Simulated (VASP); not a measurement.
Space group F-43m (No. 216); a = b = c = 5.921 Å, α = β = γ = 90.00°

| atom | site | symmetry | x | y | z |
|---|---|---|---|---|---|
| Cd | 4a | -43m | 0.0000 | 0.0000 | 0.0000 |
| S | 4d | -43m | 0.7500 | 0.7500 | 0.7500 |
(The calculation used a cell of 2 atoms; values per cell refer to that cell.)

Calculation: PBE GGA, VASP's PBE PAW potentials (set 64) (plane waves; VASP 6.6.1). Numerical set-up: 480 eV cut-off, 8×8×8 Γ-centred mesh, Gaussian smearing of 0.050 eV, potentials Cd S.

Each relaxation starts from this cell; other phases were not tried.

Question: The cell is relaxed at 5 GPa. What happens?

Answer: The volume per atom goes from 25.95 to 24.19 Å³ (-6.8 %), and the cell becomes a = b = c = 5.7846 Å, α = β = γ = 90.00°, space group F-43m. The gap on the mesh goes from 1.05 to 1.20 eV.

Question: The cell is relaxed at 20 GPa. What happens?

Answer: The volume per atom goes from 25.95 to 20.90 Å³ (-19.4 %), and the cell becomes a = b = c = 5.5094 Å, α = β = γ = 90.00°, space group F-43m. The gap on the mesh goes from 1.05 to 1.50 eV.

Failed runs are left out, and for metals the shear rows, which the mesh's noise covers.

The compound is CdS in the zinc blende structure, a metastable form; wurtzite is the usual one.
